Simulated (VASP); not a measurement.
OSZICAR of a VASP run on GeMo₃ (space group Pm-3n):

### OSZICAR
```
       N       E                     dE             d eps       ncg     rms          rms(c)
DAV:   1     0.148217261638E+04    0.14822E+04   -0.52513E+04  3859   0.294E+03
DAV:   2     0.111593802569E+03   -0.13706E+04   -0.13262E+04  2728   0.794E+02
DAV:   3    -0.746380502034E+02   -0.18623E+03   -0.17494E+03  2934   0.211E+02
DAV:   4    -0.882708144299E+02   -0.13633E+02   -0.13078E+02  3348   0.564E+01
DAV:   5    -0.886985157565E+02   -0.42770E+00   -0.42441E+00  3256   0.103E+01    0.448E+01
DAV:   6    -0.852237828246E+02    0.34747E+01   -0.98141E+00  2955   0.143E+01    0.125E+01
DAV:   7    -0.848396218049E+02    0.38416E+00   -0.12273E+00  3253   0.498E+00    0.288E+00
DAV:   8    -0.847823470423E+02    0.57275E-01   -0.16134E-01  3599   0.229E+00    0.318E-01
DAV:   9    -0.847805962236E+02    0.17508E-02   -0.16937E-02  3741   0.908E-01    0.243E-01
DAV:  10    -0.847804012015E+02    0.19502E-03   -0.14768E-03  3465   0.312E-01    0.761E-02
DAV:  11    -0.847804131988E+02   -0.11997E-04   -0.93074E-05  3685   0.767E-02    0.311E-02
DAV:  12    -0.847804126327E+02    0.56608E-06   -0.11855E-05  2957   0.182E-02    0.583E-03
DAV:  13    -0.847804124048E+02    0.22798E-06   -0.12006E-06  1957   0.983E-03
   1 F= -.84780412E+02 E0= -.84780514E+02  d E =-.847804E+02
```

**Question.** Which electronic solver shows in the log?

**Answer.** It is blocked Davidson (ALGO = Normal, or the opening steps of other solvers). The INCAR had ALGO = Normal.

**Question.** Can the final energy be trusted as converged?

**Answer.** Self-consistency was reached. It stopped with EDIFF = 1E-6, NELM = 100, NSW = 60 and EDIFFG = -0.02 after 1 ionic step (LDA (Ceperley-Alder, Perdew-Zunger), plane waves, VASP's LDA PAW potentials (set 64)).

The structure comes from a computed database's GeMo3 entry (Pm-3n); how it stands against other phases isn't given here. It was relaxed first. The start is the result of an earlier pass.
